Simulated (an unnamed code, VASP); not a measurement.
**Cross-check of V2H2NO2 (V2N(OH)2 MXene monolayer) between VASP and the unnamed code**

Wanted: the spread between two codes on one cell, functional and k mesh. Of the first pair: The structure shown is the start of the unnamed-code relaxation below; VASP solves that cell, so the two are compared at the walk's first step.

Method: plane waves, with VASP 6.6.1 beside it; PBE with D3(BJ), in the unnamed code.

## 1. The starting structure

The cell holds 7 atoms: 2 H, 2 O, 2 V and 1 N. Cell: a = 2.941 Å, b = 2.941 Å, c = 44.032 Å, α = 90.0°, β = 90.0°, γ = 120.0°. Vacuum lies along c.

## 2. The unnamed code: relaxation, PBE with D3(BJ)

The unnamed code runs on its default PAW (the set named soft_2) files.

The two programs are compared at the cell with which this relaxation starts, whose forces are those of its first step.

Input file input.yaml:

```yaml
crystal:
  lattice:
    - [2.940652, 0.0, 0.0]
    - [-1.470326, 2.5466793357, 0.0]
    - [0.0, 0.0, 44.0317308659]
  atoms:
    - { symbol: H, position: [0.3333333333, 0.6666666667, 0.4258292743] }
    - { symbol: O, position: [0.3333333333, 0.6666666667, 0.448085951] }
    - { symbol: V, position: [0.6666666667, 0.3333333333, 0.4736484823], spin: 2.0 }
    - { symbol: "N", position: [0.0, 0.0, 0.5] }
    - { symbol: V, position: [0.3333333333, 0.6666666667, 0.5263515177], spin: 2.0 }
    - { symbol: O, position: [0.6666666667, 0.3333333333, 0.551914049] }
    - { symbol: H, position: [0.6666666667, 0.3333333333, 0.5741707257] }
  periodic: [true, true, false]
magnetization:
  spin_polarized: true
kpoints:
  mp_grid: { grid: [12, 12, 1] }
hamiltonian:
  xc: pbe
  dispersion: d3bj
scf:
  occupations: { method: fermi_dirac, width: 0.05 }
  convergence: { dr2_threshold: 1.0e-09 }
relax:
  f_tol: 0.004
  max_steps: 90
  cell: {}
output:
  write_potential: true
  write_density: true
  volumetric_format: npy
```

Started as:

```console
$ dft run input.yaml --threads 2 --pin off --max-ram 3072MiB --backend cpu --events-out ev --progress --plain --runs-dir out
```

Numbers of over 12 decimals in the logs are rounded to 6 here.

The log of the run:

```text
Warning: relax.cell: scf.convergence.dr2_threshold = 1e-9 eV is looser than the 2.56130553055e-10 eV advised for a relaxation that steers and ends on the stress (1e-10 eV for each atom of the cell: 7, times the square of relax.cell.stress_2d_tol = 0.05 N/m over 16.5 Å (the atoms' height at the walk's start and 5 Å past either face), 3.024e-2 GPa, over a crystal's default 0.05). What an SCF threshold leaves in a stress goes as its square root, and in the free energy as the threshold itself, and one threshold admits the most on a small cell: [figures from the program's tests cut] Set scf.convergence.dr2_threshold to 2.56130553055e-10 eV or tighter. [rest of the remark cut]
Engine: dft, aarch64-unknown-linux-gnu
Pseudopotentials: kind: paw
Pseudopotential: H, paw, valence charge 1, recommended cutoff 420 eV (normal), H.paw
Pseudopotential: O, paw, valence charge 6, recommended cutoff 420 eV (normal), O.paw
Pseudopotential: V, paw, valence charge 13, recommended cutoff 420 eV (normal), V.paw
Pseudopotential: N, paw, valence charge 5, recommended cutoff 420 eV (normal), N.paw
Functional definition: PBE
  parameter kappa = 0.804
  parameter beta = 0.066725
  exchange = pbe_x(kappa = kappa, mu = beta*pi^2/3)
  correlation = pbe_c(beta = beta)
Crystal: 7 atoms, lattice volume = 329.749 Å³
Basis set: ecut = 420 eV, 6363 PW (Γ), exchange–correlation on 40×40×600 points (8 copies of the dense FFT grid, shifted against one another)
Bands: 32, of which v1, the nominal top of the filled ones, is band 23 counted from 1 (22 counted from 0)
Symmetry: 12 space group operations
Space group: P-3m1 (ITA 164), of the structure as read, at distance tolerance 6.9e-5 Å
Magnetic group: BNS 164.85 (UNI 1315), of the structure as read, at distance tolerance 6.9e-5 Å
k-points: 19 of 144
Non-local potential: H, projectors of the file, l = 0: 2, l = 1: 1
Non-local potential: O, projectors of the file, l = 0: 2, l = 1: 2, l = 2: 1
Non-local potential: V, projectors of the file, l = 0: 3, l = 1: 2, l = 2: 3, l = 3: 1
Non-local potential: N, projectors of the file, l = 0: 2, l = 1: 2, l = 2: 1
PAW form: soft (Blöchl's): semilocal exchange-correlation on the pseudo side does not see the compensation charge
PAW one-centre angular grid: H, 110 points (default); XC on 64 Gauss nodes
PAW one-centre angular grid: O, 110 points (default); XC on 64 Gauss nodes
PAW one-centre angular grid: V, 590 points (default); XC on 64 Gauss nodes
PAW one-centre angular grid: N, 110 points (default); XC on 64 Gauss nodes
Initial density: superposition of atomic densities (neutral atoms: chi_scale 0, normalization atom)
Starting moments: Σ|m| = 4 μB on 2 of 7 sites
Initial wavefunctions: pseudopotential atomic-orbital guess
Functional: x = pbe(κ = 0.804, μ = 0.219515), c = pbe(β = 0.066725)
SCF iter   1: F=—  HF=-7385.699990 eV  |F-HF|=—  |Δ(HF+E_count)|=         —  Δρ=4.21e-2 (↑4.21e-2 ↓3.51e-2)  dr2=2.53e1  dr2_m=4.20e-1  M=2.972 μB ∫|m|=3.025 μB  β_m=0.30  ethr=3.10e-3  ⟨swp⟩=21.6  Hψ=10617  notcnv=0
Mixer restart at iter 1: flushing history
preconditioner: auto → LDOS  [metal: Δε(μ)=0.039 eV  Ē_g=11.149 eV  σ=0.050 eV  W_gap=0.19  n_scr=26 (ndim 8)  ℏωp=10.2 eV  f_vac=0.791  D(μ)=3.38/eV (n_scr^D=18)]
spin=Collinear: LDOS preconditioning applied to the charge; magnetization (m = ρ↑ − ρ↓) channel mixes plain (no charge-response kernel on spin).
SCF iter   2: F=—  HF=-7380.739466 eV  |F-HF|=—  |Δ(HF+E_count)|=    4.96e0  Δρ=2.53e-2 (↑2.53e-2 ↓1.81e-2)  dr2=6.92e0  dr2_m=2.50e-1  M=2.833 μB ∫|m|=2.888 μB  β_m=0.42  ethr=3.10e-3  ⟨swp⟩=4.3  Hψ=2821  notcnv=0  defer=62
SCF iter   3: F=—  HF=-7380.024567 eV  |F-HF|=—  |Δ(HF+E_count)|=   7.15e-1  Δρ=1.81e-2 (↑1.81e-2 ↓7.06e-3)  dr2=1.36e1  dr2_m=1.53e-1  M=2.423 μB ∫|m|=2.602 μB  β_m=0.60  ethr=3.10e-3  ⟨swp⟩=6.7  Hψ=3567  notcnv=0  defer=63
SCF iter   4: F=—  HF=-7379.600595 eV  |F-HF|=—  |Δ(HF+E_count)|=   4.24e-1  Δρ=1.01e-2 (↑1.01e-2 ↓4.10e-3)  dr2=5.13e0  dr2_m=5.70e-2  M=2.370 μB ∫|m|=2.537 μB  β_m=0.67  ethr=3.10e-3  ⟨swp⟩=4.8  Hψ=2607  notcnv=0  defer=50
SCF iter   5: F=—  HF=-7380.063465 eV  |F-HF|=—  |Δ(HF+E_count)|=   4.63e-1  Δρ=1.26e-2 (↑1.26e-2 ↓4.60e-3)  dr2=1.09e2  dr2_m=6.33e-2  M=2.141 μB ∫|m|=2.333 μB  β_m=0.36  ethr=3.10e-3  ⟨swp⟩=6.8  Hψ=3489  notcnv=0  defer=53  recentre
[...]
Mixer restart at iter 12: flushing history
SCF iter  13: F=-7380.013200 eV  HF=-7380.013200 eV  |F-HF|=2.45e-9  |Δ(HF+E_count)|=  2.28e-10  Δρ=1.45e-7 (↑1.45e-7 ↓1.45e-7)  dr2=3.22e-9  dr2_m=4.48e-17  M=0.000 μB ∫|m|=0.000 μB  β_m=1.00  ethr=1.00e-12  ⟨swp⟩=2.1  Hψ=1674  notcnv=0  κ⁻¹=1.0e0(r=1)
SCF iter  14: F=-7380.013200 eV  HF=-7380.013200 eV  |F-HF|=1.27e-11  |Δ(HF+E_count)|=  2.06e-10  Δρ=1.07e-8 (↑1.06e-8 ↓1.07e-8)  dr2=5.46e-12  dr2_m=6.34e-17  M=0.000 μB ∫|m|=0.000 μB  β_m=1.00  ethr=1.00e-12  ⟨swp⟩=2.1  Hψ=1652  notcnv=0  κ⁻¹=7.3e-4(r=2)
SCF iter  15: F=-7380.013200 eV  HF=-7380.013200 eV  |F-HF|=1.30e-10  |Δ(HF+E_count)|=  2.64e-11  Δρ=1.49e-8 (↑1.49e-8 ↓1.49e-8)  dr2=9.99e-12  dr2_m=7.41e-18  M=0.000 μB ∫|m|=0.000 μB  ethr=1.00e-12  ⟨swp⟩=7.6  Hψ=6024  notcnv=0
the starting moments were not kept: the SCF closed with an absolute magnetisation of 7.7e-9 μB, where they sum to 4 μB in size (2 sites). That is at most 0.1 of that sum. Measured as dr2_m measures the in/out step, that magnetisation stands 6.8e-18 eV from none, at or under the dr2_threshold of 1.0e-9 eV: it is no larger than a step whose dr2_m would equal this threshold.
SCF 12 converged in 15 iterations: F = -7380.013200 eV  dr2 = 9.99e-12
relax step  12: F+E_penalty+E_count = -7380.01320048 eV  Δ(F+E_penalty+E_count) = -9.258e-4 eV  max|allowed force component| = 9.979e-4 eV/Å  Δτ_max = 0.0000 Å  P = +0.044 N/m  Ω = 347.643 Å³  fix = [c, alpha, beta]  reactions: c +0.000 N/m  stress off target by 4.40e-2 N/m on what of the cell is left free  SCF on the basis re-selected at this cell (its energy is not comparable with the rows above)  (15 SCF iters)
basis re-selected at this cell: Δ(F+E_penalty+E_count) = -9.258e-4 eV, ΔP = +0.021 N/m vs the last step (what re-selecting the basis moved, of the pressure what is left beyond the Pulay correction that the steps carried, after the strain that the cell walked since its last selection, with what the two solves' SCF thresholds leave and, on support functions, any second-order correction that the steps lacked; it is no m [...]
WARN: The output density's exchange-correlation potential varies sharply where the density is thin. Do not read a vacuum level from v_tot or v_xc, or from such a field of the output density. On a cell that repeats whose density bears no net charge and no dipole along the vacuum's axis use v_es (v_loc + v_h of the components); under efield.dipole_correction with no amplitude use v_es + v_field, which holds any externa [...]
SCF converged after 15 iterations
an eigenvalue changed by more than its tolerance at an iteration that met the thresholds in force, so the SCF went on 2 times, its first undamped step at iteration 12: the last check found none over its tolerance
Magnetization: 0.0000 μB (22.5000 up, 22.5000 down)
Absolute magnetization: 0.0000 μB (∫|ρ↑−ρ↓|, with the PAW one-centre terms)
Spin contamination: 0.0000 ħ² per cell (⟨S²⟩ above its minimum at these occupations)
Per-site moments (μB) at R_I (Å): [(1.0479291858732923e-11, 0.401066), (2.5481015966549107e-10, 0.401066), (1.0707857496069321e-9, 0.820835), (-1.6447349490224755e-10, 0.820835), (1.070785771974157e-9, 0.820835), (2.5481016269665834e-10, 0.401066), (1.0479280856874523e-11, 0.401066)]
Free energy (F): -7380.013200 eV
Harris-Foulkes:  -7380.013200 eV  (|F-HF|=1.30e-10)
Internal energy: -7379.983317 eV  (E = F + TS)
E sigma→0 (E₀):  -7379.998259 eV
Entropy (-TS):   -0.029883 eV (-4.269 meV/atom)
Fermi energy:    -2.132764 eV
--- Per-component energies (eV) ---
  E_band       = -1077.931317
  E_kinetic    = 1188.187649
  E_local      = -216866.594202  (includes V_loc(G=0)·N_el)
  E_nonlocal   = 54.450564
  E_hartree    = 107827.387768
  E_xc         = -486.855384
  E_vxc        = -619.246469  (∫ρ·V_xc dr)
  E_paw        = -2671.779820  (= ΣΔE_a)
  E_vpaw       = -489.508499  (= ΣTr[D̂ρ^β])
  E_aug_tail   = 0.003077  (compensation charges beyond the density's cutoff)
  E_ewald      = 103576.506844
  E_disp       = -1.289813  (pairwise vdW)
  E_smearing   = -0.029883  (= −TS)
  E_closure    = -0.000000  (closes the sum)
  Σ components = -7380.013200   (vs F -7380.013200, Δ=0.00e0)
--- Forces (eV/Å), atoms counted from 1 ---
  atom   1  H     -0.00000000     0.00000000    -0.00025754
  atom   2  O      0.00000000     0.00000000     0.00099787
  atom   3  V      0.00000000    -0.00000000     0.00010670
  atom   4  N      0.00000000    -0.00000000     0.00000000
  atom   5  V      0.00000000     0.00000000    -0.00010670
  atom   6  O      0.00000000    -0.00000000    -0.00099787
  atom   7  H     -0.00000000    -0.00000000     0.00025754
  max |Σ_I F_I| component: 1.85e-17 eV/Å
--- 2D stress c σ (N/m, compression-positive) ---
        0.043989      -0.000000      -0.000000
       -0.000000       0.043989      -0.000000
       -0.000000      -0.000000       0.000000
  P = ½ c Tr σ = 0.0440 N/m
--- Band table (eV; the first three rows and the last of 38) ---
  k-point 0 ↑: bands = [... 19 lower, -6.2347, -3.8139, -3.8139, -2.5395, -2.2666, -2.1753, -1.4452, -1.3044, ... 5 higher]
  k-point 1 ↑: bands = [... 19 lower, -6.3721, -3.8600, -3.6664, -2.5464, -2.1449, -2.0855, -1.4786, -1.3138, ... 5 higher]
  k-point 2 ↑: bands = [... 19 lower, -6.6654, -4.0898, -3.3193, -2.5240, -2.0620, -1.6305, -1.2980, -1.2552, ... 5 higher]
  k-point 18 ↓: bands = [... 19 lower, -7.4624, -3.1005, -3.1005, -2.8020, -1.2750, -1.2750, -0.5108, 0.3179, ... 5 higher]
  the weakly bound empty levels are not read free of the cell's end (no_gap_told)
--- Relaxed structure (10 steps of the walk, 10 accepted, 2 SCFs on fresh bases) ---
  F+E_penalty+E_count = -7380.01320048 eV   max|allowed force component| = 9.979e-4 eV/Å   (the final SCF, on the basis selected at the relaxed cell)
  cell:  # Å, volume = 347.6433 Å³
    - [3.019387, 0, 0]
    - [-1.509693, 2.614866, 0]
    - [0, 0, 44.0317308659]
  atoms:
    - { symbol: H, position: [0.333333, 0.666667, 0.428076] }
    - { symbol: O, position: [0.333333, 0.666667, 0.450157] }
    - { symbol: V, position: [0.666667, 0.333333, 0.478207] }
    - { symbol: N, position: [0, 0, 0.500000] }
    - { symbol: V, position: [0.333333, 0.666667, 0.521793] }
    - { symbol: O, position: [0.666667, 0.333333, 0.549843] }
    - { symbol: H, position: [0.666667, 0.333333, 0.571924] }
```

Elapsed: 3.9 min, on 2 threads of Arm Neoverse V2, shared host; peak memory 0.83 GiB.

[end of part 1 of 2]

[Lines on the potential files, build, host, timing and source positions are cut from VASP's logs without a mark.]

[Logs are printed without paths, hosts, clocks, repeated set-up lines and the standing remarks that a program may print on its own settings, such as how far it seeks lower states.]

[Hosts, paths, dates, database ids (printed as entryN), source tags and the programs' standing remarks are cut or masked in the printed files.]

[VASP runs that did not converge can be left out without a line of their own.]
